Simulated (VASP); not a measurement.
These are optB88-vdW, VASP's PBE PAW potentials (set 64) (plane waves; VASP) values and carry that method's errors.

Input for VASP

File POSCAR:
```
SrO
3.7293910
  0.0000000000   0.7071067284   0.7071067284
  0.7071067284   0.0000000000   0.7071067284
  0.7071067284   0.7071067284   0.0000000000
Sr O
1 1
direct
  0.0000000000   0.0000000000   0.0000000000
  0.5000000000   0.5000000000   0.5000000000
```

KPOINTS:
```
Automatic mesh
0
Gamma
9 9 9
0 0 0
```

### INCAR
```
SYSTEM = SrO
PREC = Accurate; ENCUT = 520; LREAL = .FALSE.
LASPH = .TRUE.
EDIFF = 1E-7; NELM = 100; ALGO = Normal
LMAXMIX = 4
ISMEAR = 0; SIGMA = 0.05
GGA = BO; LUSE_VDW = .TRUE.; AGGAC = 0.0
PARAM1 = 0.1833333333; PARAM2 = 0.22
ISIF = 2
LWAVE = .FALSE.; LCHARG = .FALSE.
```

POTCAR, in this order: Sr_sv O (PBE.64 set). Program: vasp_std.

Output

### OUTCAR
```
 ion  position               nearest neighbor table
   1  0.000  0.000  0.000-   2 2.64   2 2.64   2 2.64   2 2.64   2 2.64   2 2.64
   2  0.500  0.500  0.500-   1 2.64   1 2.64   1 2.64   1 2.64   1 2.64   1 2.64
  LATTYP: Found a face centered cubic cell.
 ALAT       =     5.2741549380
 Subroutine PRICEL returns:
 Original cell was already a primitive cell.
 Subroutine GETGRP returns: Found 48 space group operations
The static configuration has the point symmetry O_h .
The dynamic configuration has the point symmetry O_h .
 Subroutine INISYM returns: Found 48 space group operations
 Subroutine IBZKPT returns following result:
 Found     35 irreducible k-points:

 Following reciprocal coordinates:
            Coordinates               Weight
  0.000000  0.000000  0.000000      1.000000
  0.111111  0.000000  0.000000      8.000000
  0.222222  0.000000  0.000000      8.000000
  0.333333  0.000000  0.000000      8.000000
  0.444444  0.000000  0.000000      8.000000
  0.111111  0.111111  0.000000      6.000000
  0.222222  0.111111  0.000000     24.000000
  0.333333  0.111111  0.000000     24.000000
  0.444444  0.111111  0.000000     24.000000
 -0.444444  0.111111  0.000000     24.000000
 -0.333333  0.111111  0.000000     24.000000
 -0.222222  0.111111  0.000000     24.000000
 -0.111111  0.111111  0.000000     12.000000
  0.222222  0.222222  0.000000      6.000000
  0.333333  0.222222  0.000000     24.000000
  0.444444  0.222222  0.000000     24.000000
 -0.444444  0.222222  0.000000     24.000000
 -0.333333  0.222222  0.000000     24.000000
 -0.222222  0.222222  0.000000     12.000000
  0.333333  0.333333  0.000000      6.000000
  0.444444  0.333333  0.000000     24.000000
 -0.444444  0.333333  0.000000     24.000000
 -0.333333  0.333333  0.000000     12.000000
  0.444444  0.444444  0.000000      6.000000
 -0.444444  0.444444  0.000000     12.000000
  0.333333  0.222222  0.111111     24.000000
  0.444444  0.222222  0.111111     48.000000
 -0.444444  0.222222  0.111111     48.000000
  0.444444  0.333333  0.111111     24.000000
 -0.444444  0.333333  0.111111     48.000000
 -0.333333  0.333333  0.111111     48.000000
 -0.222222  0.333333  0.111111     24.000000
 -0.444444  0.444444  0.111111     24.000000
 -0.333333  0.444444  0.111111     24.000000
 -0.333333  0.444444  0.222222     24.000000
   k-points           NKPTS =     35   k-points in BZ     NKDIM =     35   number of bands    NBANDS=     12
   number of dos      NEDOS =    301   number of ions     NIONS =      2
   total plane-waves  NPLWV =  21952
   dimension x,y,z NGX =    28 NGY =   28 NGZ =   28
   dimension x,y,z NGXF=    56 NGYF=   56 NGZF=   56
   ions per type =               1   1
   PREC   = accura    normal or accurate (medium, high low for compatibility)
   ISTART =      0    job   : 0-new  1-cont  2-samecut
   ICHARG =      2    charge: 1-file 2-atom 10-const
   ISPIN  =      1    spin polarized calculation?
   LNONCOLLINEAR =      F non collinear calculations
   LSORBIT =      F    spin-orbit coupling
   INIWAV =      1    electr: 0-lowe 1-rand  2-diag
   ENCUT  =  520.0 eV  38.22 Ry    6.18 a.u.   6.93  6.93  6.93*2*pi/ulx,y,z
   NELM   =    100;   NELMIN=  2; NELMDL= -5     # of ELM steps
   EDIFF  = 0.1E-06   stopping-criterion for ELM
   LREAL  =      F    real-space projection
   NLSPLINE    = F    spline interpolate recip. space projectors
   LMAXMIX     =    4 max onsite mixed and CHGCAR
   VOSKOWN=      0    Vosko Wilk Nusair interpolation
   EDIFFG = 0.1E-05   stopping-criterion for IOM
   NSW    =      0    number of steps for IOM
   NBLOCK =      1;   KBLOCK =      1    inner block; outer block
   IBRION =     -1    ionic relax: 0-MD 1-quasi-New 2-CG
...
```

OSZICAR:
```
       N       E                     dE             d eps       ncg     rms          rms(c)
DAV:   1     0.844961710029E+02    0.84496E+02   -0.87013E+03   840   0.129E+03
DAV:   2    -0.697926098296E+01   -0.91475E+02   -0.83619E+02  1160   0.251E+02
DAV:   3    -0.108699671985E+02   -0.38907E+01   -0.38520E+01  1104   0.510E+01
DAV:   4    -0.109822346161E+02   -0.11227E+00   -0.11217E+00  1176   0.741E+00
DAV:   5    -0.109837152585E+02   -0.14806E-02   -0.14806E-02  1108   0.718E-01    0.150E+01
DAV:   6    -0.868498428558E+01    0.22987E+01   -0.12084E+01   980   0.248E+01    0.184E+01
DAV:   7    -0.854202938504E+01    0.14295E+00   -0.76217E-01  1040   0.737E+00    0.105E+01
DAV:   8    -0.852170754149E+01    0.20322E-01   -0.16042E-01   876   0.429E+00    0.652E-01
DAV:   9    -0.852190480637E+01   -0.19726E-03   -0.10300E-02  1216   0.864E-01    0.244E-01
DAV:  10    -0.852248934605E+01   -0.58454E-03   -0.10122E-03   900   0.313E-01    0.102E-01
DAV:  11    -0.852259237017E+01   -0.10302E-03   -0.15236E-04   924   0.114E-01    0.394E-02
DAV:  12    -0.852260090481E+01   -0.85346E-05   -0.12871E-05   996   0.381E-02    0.167E-02
DAV:  13    -0.852260099649E+01   -0.91688E-07   -0.20872E-06   964   0.165E-02    0.691E-03
DAV:  14    -0.852260084536E+01    0.15114E-06   -0.27712E-07  1012   0.536E-03    0.119E-03
DAV:  15    -0.852260086139E+01   -0.16037E-07   -0.41067E-08   528   0.190E-03
   1 F= -.85226009E+01 E0= -.85226009E+01  d E =-.159240E-16
```

**OUTCAR**
```
------------------------ aborting loop because EDIFF is reached ----------------------------------------
  FORCE on cell =-STRESS in cart. coord.  units (eV):
  Direction    XX          YY          ZZ          XY          YZ          ZX
  --------------------------------------------------------------------------------------
  Total       -1.0741202     -1.0741202     -1.0741202     -0.0000000     -0.0000000     -0.0000000
  in kB      -46.9207360    -46.9207360    -46.9207360     -0.0000000     -0.0000000     -0.0000000
  external PRESSURE =     -46.9207360 kB  Pullay stress =       0.0000000 kB
  volume of cell :       36.68
      direct lattice vectors                 reciprocal lattice vectors
     0.000000000  2.637077469  2.637077469    -0.189603835  0.189603835  0.189603835
     2.637077469  0.000000000  2.637077469     0.189603835 -0.189603835  0.189603835
     2.637077469  2.637077469  0.000000000     0.189603835  0.189603835 -0.189603835
  FREE ENERGIE OF THE ION-ELECTRON SYSTEM (eV)
  ---------------------------------------------------
  free  energy   TOTEN  =        -8.5226008614 eV

  energy  without entropy=       -8.5226008614  energy(sigma->0) =       -8.52260086
```
(Selected blocks of OUTCAR.)

The compound is SrO in the rock salt structure. This cell is one point of a volume scan, at 1.06 of the reference volume.
